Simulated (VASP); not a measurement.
Data:

```
AlB2
1.0
    1.49094    -2.58239     0.00000
    1.49094     2.58239     0.00000
    0.00000     0.00000     3.30198
Al B
1 2
Direct
  0.00000   0.00000   0.00000
  0.33333   0.66667   0.50000
  0.66667   0.33333   0.50000
```

Calculation: SCAN meta-GGA, VASP's PBE PAW potentials (set 64) (plane waves; VASP). Settings: 520 eV cut-off, 13×13×10 Γ-centred mesh, tetrahedra with Blöchl corrections, potentials Al B.

Give the energies of bands 2 to 7 at the high-symmetry points, in eV from the Fermi level.

| band | Γ | M | K | A | L | H |
|---|---|---|---|---|---|---|
| 2 | -5.57 | -11.68 | -10.58 | -12.02 | -10.19 | -8.96 |
| 3 | -1.79 | -4.93 | -9.75 | -1.15 | -7.37 | -8.56 |
| 4 | -1.79 | -1.53 | 0.29 | -1.15 | -5.32 | -5.55 |
| 5 | -1.34 | 1.06 | 0.29 | 4.98 | -4.26 | -5.55 |
| 6 | 3.90 | 1.53 | 3.93 | 4.98 | 4.04 | -1.51 |
| 7 | 3.90 | 2.86 | 3.93 | 7.21 | 5.08 | 9.36 |

It has no gap at this level: it comes out as a metal or semimetal.

The compound is AlB2 in the AlB2 type structure. It was relaxed first. The electron count is odd and the run is not spin-polarised, which forces a metal.
